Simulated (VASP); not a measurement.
Consider the following.

```
V
1.0
   -1.47586     1.47586     1.47586
    1.47586    -1.47586     1.47586
    1.47586     1.47586    -1.47586
V
1
Direct
  0.00000   0.00000   0.00000
```

All values below come from PBEsol GGA, VASP's PBE PAW potentials (set 64) (plane waves; VASP). Settings: 480 eV cut-off, 20×20×20 Γ-centred mesh, first-order Methfessel-Paxton smearing of 0.10 eV, potentials V_sv.

Each row applies one change to this cell, which was relaxed at other settings and keeps the small stress of the first row; at a fixed cut-off the stress holds a Pulay part, so it need not integrate to ΔE exactly. Stress is in GPa, positive when the cell is compressed.

```csv
change,ΔE (meV/atom),σxx,σyy,σzz,"largest shear component, with its sign (GPa)",largest force (eV/Å)
none,0.0,1.34,1.34,1.34,0.00,0.000
isotropic strain of +0.5 %,-0.3,-1.62,-1.62,-1.62,0.00,0.000
isotropic strain of -0.5 %,3.9,4.49,4.49,4.49,0.00,0.000
isotropic strain of +1.0 %,3.0,-4.41,-4.41,-4.41,0.00,0.000
isotropic strain of -1.0 %,11.6,7.82,7.82,7.82,0.00,0.000
isotropic strain of +1.5 %,9.6,-7.02,-7.02,-7.02,0.00,0.000
isotropic strain of -1.5 %,23.3,11.36,11.36,11.36,0.00,0.000
isotropic strain of +2.0 %,19.5,-9.47,-9.47,-9.47,0.00,0.000
isotropic strain of -2.0 %,39.0,15.11,15.11,15.11,0.00,0.000
isotropic strain of +2.5 %,32.4,-11.78,-11.78,-11.78,0.00,0.000
isotropic strain of -2.5 %,59.1,19.08,19.08,19.08,0.00,0.000
isotropic strain of +3.0 %,48.3,-13.93,-13.93,-13.93,0.00,0.000
isotropic strain of -3.0 %,83.6,23.29,23.29,23.29,0.00,0.000
```

Failed runs are left out, and for metals the shear rows, which the mesh's noise covers.

The compound is V in the bcc structure. The run is not spin-polarised, so no magnetic state was tried.
